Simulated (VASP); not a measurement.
CdS (wurtzite) is relaxed at rising pressure, each step from the one before. Symmetry mostly holds the structure type, and other phases were not tried. Real CdS turns to rock salt at a few GPa, so the higher pressures show a hypothetical compressed wurtzite. The mesh follows the cell, and a change of mesh leaves a small step in the series.

Data:

```yaml
crystal:
  lattice:
    - [2.04399, -3.54030, 0.00000]
    - [2.04399, 3.54030, 0.00000]
    - [0.00000, 0.00000, 6.64283]
  atoms:
    - { symbol: Cd, position: [0.66667, 0.33333, 0.50004] }
    - { symbol: Cd, position: [0.33333, 0.66667, 0.00004] }
    - { symbol: S, position: [0.66667, 0.33333, 0.87696] }
    - { symbol: S, position: [0.33333, 0.66667, 0.37696] }
```

Method: LDA (Ceperley-Alder, Perdew-Zunger), VASP's LDA PAW potentials (set 64) (plane waves; VASP). Run with 500 eV cut-off, 6×6×4 Γ-centred mesh, Gaussian smearing of 0.050 eV (at 45 GPa first-order Methfessel-Paxton smearing of 0.1 eV), potentials Cd S.

```json
[
 {"P (GPa)": "0", "V (Å³/atom)": "24.03", "H − H(0) (eV/atom)": "0.000", "space group": "P6_3mc", "k-mesh": "6×6×4"},
 {"P (GPa)": "5", "V (Å³/atom)": "22.57", "H − H(0) (eV/atom)": "0.726", "space group": "P6_3mc", "k-mesh": "6×6×4"},
 {"P (GPa)": "10", "V (Å³/atom)": "?", "H − H(0) (eV/atom)": "?", "space group": "P6_3mc", "k-mesh": "7×7×4"},
 {"P (GPa)": "20", "V (Å³/atom)": "19.84", "H − H(0) (eV/atom)": "2.698", "space group": "P6_3mc", "k-mesh": "7×7×4"},
 {"P (GPa)": "30", "V (Å³/atom)": "?", "H − H(0) (eV/atom)": "?", "space group": "P6_3mc", "k-mesh": "7×7×4"},
 {"P (GPa)": "45", "V (Å³/atom)": "16.58", "H − H(0) (eV/atom)": "5.519", "space group": "P6_3mc", "k-mesh": "11×11×5"}
]
```

Task: What belongs in the gaps?

Result: 
- 10, V (Å³/atom): 21.47
- 10, H − H(0) (eV/atom): 1.412
- 30, V (Å³/atom): 18.34
- 30, H − H(0) (eV/atom): 3.890

Pressures at which the relaxation failed are left out.

The compound is CdS in the wurtzite structure.
